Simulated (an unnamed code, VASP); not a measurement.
One calculation of SbP, two programs

```
P Sb
1.0
     3.91800    0.00000    0.00000
    -1.95900    3.39309    0.00000
     0.00000    0.00000   28.00000
P Sb
1 1
Direct
  0.33333 0.66667 0.53864
  0.66667 0.33333 0.46136
```

Alike in both runs: task single point; functional PBE; dispersion D3(BJ); k mesh 9 × 9 × 1; occupations gaussian, width 0.02 eV; no spin polarisation.

|  | VASP | unnamed code |
| --- | --- | --- |
| version | VASP 6.6.1 | unnamed code |
| potentials or method | VASP PAW PBE potentials, release 64 (P, Sb) | scalar-relativistic, plane waves, PAW |
| plane-wave cutoff (eV) | 520 | 420 |
| valence electrons in the cell | 10 | 20 |

```tsv
	VASP	unnamed code	unnamed code less VASP
gap on the k mesh at the Fermi level (eV)	none	none	-
rms of the force components (eV/Å)	2.049	2.042	-0.0070
work function, face that differs most (eV)	4.71	4.73	+0.014
```

Atom by atom the forces differ by 0.007 eV/Å (rms over components). A gap of «none» marks a metal or a gap that the smearing closes. The functional is the same, so the differences come from potentials, cutoffs and numerics. The two sets of potentials don't hold the same shells in valence.

The runs have no spin-orbit coupling, so splittings on Sb are missing.

Cost of the runs:

- unnamed code: 7.1 s of wall time on 1 thread of an Arm Neoverse V1, started by `dft run input.yaml --threads 1 --pin off --max-ram 3072MiB --backend cpu --events-out ev --progress --plain --runs-dir out`.

Each time is that of a single run on a shared host, so it is rough. A time includes anything else that the run computed. The unnamed code was a development build. These times show the scale of the cost.
